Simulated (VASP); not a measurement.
OSZICAR of a VASP run on HfO2 (fluorite):

OSZICAR:
```
       N       E                     dE             d eps       ncg     rms          rms(c)
DAV:   1     0.970010794457E+02    0.97001E+02   -0.12895E+04  2040   0.144E+03
DAV:   2    -0.322436151446E+02   -0.12924E+03   -0.12642E+03  2600   0.317E+02
DAV:   3    -0.360072098472E+02   -0.37636E+01   -0.37601E+01  2663   0.535E+01
DAV:   4    -0.360293329490E+02   -0.22123E-01   -0.22119E-01  2586   0.447E+00
DAV:   5    -0.360295349502E+02   -0.20200E-03   -0.20199E-03  2649   0.381E-01    0.433E+01
DAV:   6    -0.302961532179E+02    0.57334E+01   -0.31932E+01  2376   0.385E+01    0.396E+01
DAV:   7    -0.301751027716E+02    0.12105E+00   -0.93448E-01  2502   0.869E+00    0.274E+01
DAV:   8    -0.301442663876E+02    0.30836E-01   -0.31832E-01  2684   0.572E+00    0.608E+00
DAV:   9    -0.301291839430E+02    0.15082E-01   -0.56315E-02  2460   0.216E+00    0.165E+00
DAV:  10    -0.301293179688E+02   -0.13403E-03   -0.51658E-03  2989   0.554E-01    0.333E-01
DAV:  11    -0.301292765431E+02    0.41426E-04   -0.33857E-04  2271   0.147E-01    0.218E-01
DAV:  12    -0.301292936168E+02   -0.17074E-04   -0.60458E-05  2712   0.584E-02    0.490E-02
DAV:  13    -0.301292946363E+02   -0.10196E-05   -0.23912E-06  2337   0.117E-02    0.143E-02
DAV:  14    -0.301292949010E+02   -0.26467E-06   -0.81985E-07  1895   0.691E-03
   1 F= -.30129295E+02 E0= -.30129295E+02  d E =-.301293E+02
       N       E                     dE             d eps       ncg     rms          rms(c)
DAV:   1    -0.301319833354E+02   -0.26887E-02   -0.23403E+00  2040   0.145E+01    0.149E+00
DAV:   2    -0.301387468610E+02   -0.67635E-02   -0.73579E-02  2936   0.240E+00    0.757E-01
DAV:   3    -0.301385993567E+02    0.14750E-03   -0.76236E-04  2145   0.302E-01    0.343E-01
DAV:   4    -0.301386030391E+02   -0.36824E-05   -0.24580E-04  2929   0.141E-01    0.494E-02
DAV:   5    -0.301386037348E+02   -0.69574E-06   -0.21761E-05  2187   0.420E-02    0.106E-02
DAV:   6    -0.301386033450E+02    0.38980E-06   -0.26015E-06  2507   0.158E-02
   2 F= -.30138603E+02 E0= -.30138603E+02  d E =-.930844E-02
       N       E                     dE             d eps       ncg     rms          rms(c)
DAV:   1    -0.300807461231E+02    0.57858E-01   -0.20944E+01  2040   0.434E+01    0.416E+00
DAV:   2    -0.301466340452E+02   -0.65888E-01   -0.70910E-01  2887   0.737E+00    0.213E+00
DAV:   3    -0.301454657348E+02    0.11683E-02   -0.70992E-03  2187   0.897E-01    0.105E+00
DAV:   4    -0.301454375564E+02    0.28178E-04   -0.23159E-03  2922   0.442E-01    0.145E-01
DAV:   5    -0.301454537708E+02   -0.16214E-04   -0.22112E-04  2292   0.131E-01    0.418E-02
DAV:   6    -0.301454479156E+02    0.58552E-05   -0.25226E-05  2859   0.515E-02    0.103E-02
DAV:   7    -0.301454485648E+02   -0.64922E-06   -0.48451E-06  2278   0.185E-02
   3 F= -.30145449E+02 E0= -.30145449E+02  d E =-.161537E-01
       N       E                     dE             d eps       ncg     rms          rms(c)
DAV:   1    -0.301438342497E+02    0.16137E-02   -0.79869E-01  2040   0.848E+00    0.771E-01
DAV:   2    -0.301461316128E+02   -0.22974E-02   -0.24647E-02  2817   0.140E+00    0.399E-01
DAV:   3    -0.301460871696E+02    0.44443E-04   -0.24520E-04  2222   0.172E-01    0.185E-01
DAV:   4    -0.301460882918E+02   -0.11222E-05   -0.79455E-05  2887   0.801E-02    0.281E-02
DAV:   5    -0.301460886106E+02   -0.31875E-06   -0.71520E-06  2250   0.242E-02
   4 F= -.30146089E+02 E0= -.30146089E+02  d E =-.167937E-01
       N       E                     dE             d eps       ncg     rms          rms(c)
DAV:   1    -0.301407886138E+02    0.52997E-02   -0.46983E+00  2040   0.204E+01    0.151E+00
DAV:   2    -0.301517432316E+02   -0.10955E-01   -0.12182E-01  2866   0.323E+00    0.891E-01
DAV:   3    -0.301512754336E+02    0.46780E-03   -0.13107E-03  2320   0.397E-01    0.463E-01
DAV:   4    -0.301512241812E+02    0.51252E-04   -0.70383E-04  2915   0.241E-01    0.687E-02
DAV:   5    -0.301512298576E+02   -0.56764E-05   -0.77216E-05  2187   0.761E-02    0.211E-02
DAV:   6    -0.301512279316E+02    0.19261E-05   -0.64756E-06  2845   0.259E-02    0.596E-03
DAV:   7    -0.301512280607E+02   -0.12919E-06   -0.13400E-06  1522   0.968E-03
   5 F= -.30151228E+02 E0= -.30151228E+02  d E =-.513945E-02
       N       E                     dE             d eps       ncg     rms          rms(c)
DAV:   1    -0.301510566087E+02    0.17132E-03   -0.12517E-01  2040   0.333E+00    0.249E-01
DAV:   2    -0.301513429389E+02   -0.28633E-03   -0.31840E-03  2859   0.524E-01    0.148E-01
DAV:   3    -0.301513302190E+02    0.12720E-04   -0.34167E-05  2292   0.650E-02    0.753E-02
DAV:   4    -0.301513290952E+02    0.11238E-05   -0.19346E-05  2943   0.397E-02    0.103E-02
DAV:   5    -0.301513291834E+02   -0.88226E-07   -0.21609E-06  1904   0.129E-02
   6 F= -.30151329E+02 E0= -.30151329E+02  d E =-.524057E-02
```

Question: Which electronic solver shows in the log?

Answer: It is blocked Davidson (ALGO = Normal, or the opening steps of other solvers). The INCAR had ALGO = Normal.

Question: Can the final energy be trusted as converged?

Answer: Self-consistency was reached. It stopped with EDIFF = 1E-6, NELM = 100, NSW = 40 and EDIFFG = -0.01 after 6 ionic steps (PBE GGA, plane waves, VASP's PBE PAW potentials (set 64)).

The compound is HfO2 in the fluorite structure, the high-temperature cubic form, which is unstable at 0 K; the monoclinic form is the stable one. In the starting cell atoms are displaced from their ideal sites. This run relaxes the ions in a fixed cell, which is stretched: the pressure at the end is about -14 GPa, so the final energy isn't that of the equilibrium volume. Symmetry was kept, so distortions that lower it aren't found.
